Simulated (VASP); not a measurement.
Level of theory: PBEsol GGA, VASP's PBE PAW potentials (set 64) (plane waves; VASP 6.6.1). For the first row: Settings: 400 eV cut-off, 7×7×7 Γ-centred mesh, tetrahedra with Blöchl corrections, potentials Si Mg.

```
system                     energy (eV/atom)
-------------------------  ----------------
Mg2Si (space group Fm-3m)           -3.2212
Si (diamond)                        -5.7459
Mg (hcp)                            -1.7234
```

The references are the elements' solids at the same level; no temperature or zero-point terms are added.

What is the formation energy per atom of Mg2Si?

The references average (1×(-5.7459) + 2×(-1.7234))/3 = -3.0642 eV, so the formation energy is -3.2212 − (-3.0642) = -0.157 eV/atom.
